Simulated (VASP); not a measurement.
OSZICAR of a VASP run on SrTe (rock salt):

**OSZICAR**
```
       N       E                     dE             d eps       ncg     rms          rms(c)
DAV:   1     0.740912106580E+02    0.74091E+02   -0.72333E+03   384   0.119E+03
DAV:   2    -0.414470277493E+01   -0.78236E+02   -0.73486E+02   460   0.205E+02
DAV:   3    -0.877481950299E+01   -0.46301E+01   -0.45851E+01   540   0.461E+01
DAV:   4    -0.893935591006E+01   -0.16454E+00   -0.16441E+00   584   0.832E+00
DAV:   5    -0.894242147981E+01   -0.30656E-02   -0.30654E-02   512   0.101E+00    0.159E+01
DAV:   6    -0.883793105846E+01    0.10449E+00   -0.18249E-01   468   0.252E+00    0.950E+00
DAV:   7    -0.883149132713E+01    0.64397E-02   -0.19707E-01   524   0.302E+00    0.877E-01
DAV:   8    -0.882969159750E+01    0.17997E-02   -0.25572E-02   468   0.814E-01    0.275E-01
DAV:   9    -0.882984068739E+01   -0.14909E-03   -0.87449E-04   488   0.237E-01    0.966E-02
DAV:  10    -0.882992192701E+01   -0.81240E-04   -0.82567E-05   492   0.657E-02    0.182E-02
DAV:  11    -0.882992927555E+01   -0.73485E-05   -0.84534E-06   516   0.217E-02    0.213E-02
DAV:  12    -0.882992929797E+01   -0.22424E-07   -0.68395E-07   332   0.617E-03
   1 F= -.88299293E+01 E0= -.88299293E+01  d E =-.882993E+01
       N       E                     dE             d eps       ncg     rms          rms(c)
DAV:   1    -0.887189569025E+01   -0.41966E-01   -0.94065E-01   448   0.735E+00    0.146E+00
DAV:   2    -0.884360172370E+01    0.28294E-01   -0.77080E-02   500   0.230E+00    0.738E-01
DAV:   3    -0.883249279396E+01    0.11109E-01   -0.24968E-02   648   0.104E+00    0.545E-01
DAV:   4    -0.883271128620E+01   -0.21849E-03   -0.18910E-03   700   0.274E-01    0.289E-01
DAV:   5    -0.883302942530E+01   -0.31814E-03   -0.19918E-03   632   0.243E-01    0.331E-02
DAV:   6    -0.883302689738E+01    0.25279E-05   -0.34237E-05   444   0.443E-02    0.245E-02
DAV:   7    -0.883302316835E+01    0.37290E-05   -0.76878E-06   608   0.165E-02    0.681E-03
DAV:   8    -0.883302302542E+01    0.14293E-06   -0.30416E-07   292   0.503E-03
   2 F= -.88330230E+01 E0= -.88330230E+01  d E =-.309373E-02
       N       E                     dE             d eps       ncg     rms          rms(c)
DAV:   1    -0.883368758422E+01   -0.66442E-03   -0.14619E-02   448   0.921E-01    0.198E-01
DAV:   2    -0.883326067496E+01    0.42691E-03   -0.12317E-03   496   0.285E-01    0.963E-02
DAV:   3    -0.883309300019E+01    0.16767E-03   -0.31280E-04   664   0.118E-01    0.779E-02
DAV:   4    -0.883308589546E+01    0.71047E-05   -0.50219E-05   712   0.427E-02    0.426E-02
DAV:   5    -0.883308720851E+01   -0.13130E-05   -0.34122E-05   648   0.323E-02    0.590E-03
DAV:   6    -0.883308715666E+01    0.51851E-07   -0.53404E-07   288   0.584E-03
   3 F= -.88330872E+01 E0= -.88330872E+01  d E =-.315786E-02
```

Which electronic solver shows in the log?

It is blocked Davidson (ALGO = Normal, or the opening steps of other solvers). The INCAR had ALGO = Normal.

Can the final energy be trusted as converged?

The run converged. It stopped with EDIFF = 1E-6, NELM = 100, NSW = 60 and EDIFFG = -0.01 after 3 ionic steps (PBEsol GGA, plane waves, VASP's PBE PAW potentials (set 64)).

The compound is SrTe in the rock salt structure. This run relaxes it. Symmetry was kept, so distortions that lower it aren't found.
